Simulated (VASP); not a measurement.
A convergence study with VASP on Y (hcp): one setting is varied, all else stays as given below, so the limit is that of these other settings. The cell's lengths are 1 % over those of the tabulated start and one atom is moved, so it is off equilibrium.

```
CELL_PARAMETERS angstrom
      1.84325    -3.19260     0.00000
      1.84325     3.19260     0.00000
      0.00000     0.00000     5.78730
ATOMIC_POSITIONS crystal
  Y  0.33333 0.66667 0.25000
  Y  0.68311 0.34977 0.75000
```

Calculation: PBE GGA, VASP's PBE PAW potentials (set 64) (plane waves; VASP 6.6.1). The tightest run used: 1000 eV cut-off, 13×13×7 Γ-centred mesh, first-order Methfessel-Paxton smearing of 0.10 eV, potentials Y_sv.

```
setting      E (eV/atom)  pressure (GPa)  largest force (eV/Å)  plane waves
-----------  -----------  --------------  --------------------  -----------
ENCUT = 150      -6.4202          -11.44                 0.073          293
ENCUT = 200      -6.4099           -2.00                 0.065          451
ENCUT = 250      -6.4161           -1.83                 0.064          633
ENCUT = 300      -6.4214           -1.62                 0.064          813
```

**Question.** These are the cheaper rows. Estimate the results at ENCUT = 1000, and how far the last row shown lies from them.

**Answer.** 
```csv
quantity,tightest run,last row shown is off by
E (eV/atom),-6.4235,0.0020
pressure (GPa),-1.45,-0.17
largest force (eV/Å),0.064,-0.001
```

The compound is Y in the hcp structure. The cell was not relaxed at this level, atoms are displaced from their ideal sites.
